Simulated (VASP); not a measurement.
```
CELL_PARAMETERS angstrom
      3.86375     0.00000     0.00000
      0.00000     3.86375     0.00000
      0.00000     0.00000     3.86375
ATOMIC_POSITIONS crystal
  Sr 0.00000 0.00000 0.00000
  V  0.50000 0.50000 0.50000
  O  0.50000 0.00000 0.50000
  O  0.00000 0.50000 0.50000
  O  0.50000 0.50000 0.00000
```

Calculation: PBE GGA, VASP's PBE PAW potentials (set 64) (plane waves; VASP). Numerical set-up: 600 eV cut-off, 12×12×12 Γ-centred mesh, first-order Methfessel-Paxton smearing of 0.10 eV, potentials Sr_sv V_sv O.

Each row applies one change to this cell, which was relaxed at other settings and keeps the small stress of the first row; at a fixed cut-off the stress holds a Pulay part, so it need not integrate to ΔE exactly. Stress is in GPa, positive when the cell is compressed.

```
change                      ΔE (meV/atom)     σxx     σyy     σzz  largest shear component, with its sign (GPa)  largest force (eV/Å)
--------------------------  -------------  ------  ------  ------  --------------------------------------------  --------------------
none                                  0.0   -0.25   -0.25   -0.25                                          0.00                 0.000
isotropic strain of +0.5 %            1.3   -2.86   -2.86   -2.86                                          0.00                 0.000
isotropic strain of -0.5 %            1.6    2.55    2.55    2.55                                          0.00                 0.000
isotropic strain of +1.0 %            5.4   -5.28   -5.28   -5.28                                          0.00                 0.000
isotropic strain of -1.0 %            6.4    5.57    5.57    5.57                                          0.00                 0.000
isotropic strain of +1.5 %           12.1   -7.54   -7.54   -7.54                                          0.00                 0.000
isotropic strain of -1.5 %           14.3    8.80    8.80    8.80                                          0.00                 0.000
isotropic strain of +2.0 %           21.3   -9.64   -9.64   -9.64                                          0.00                 0.000
isotropic strain of -2.0 %           25.7   12.27   12.27   12.27                                          0.00                 0.000
isotropic strain of +2.5 %           32.9  -11.58  -11.58  -11.58                                          0.00                 0.000
isotropic strain of -2.5 %           40.7   15.98   15.98   15.98                                          0.00                 0.000
isotropic strain of +3.0 %           46.7  -13.37  -13.37  -13.37                                          0.00                 0.000
isotropic strain of -3.0 %           59.5   19.95   19.95   19.95                                          0.00                 0.000
```

Failed runs are left out, and for metals the shear rows, which the mesh's noise covers.

The compound is SrVO3 in the cubic perovskite structure. The run is not spin-polarised, so no magnetic state was tried. The electron count is odd and the run is not spin-polarised, which forces a metal.
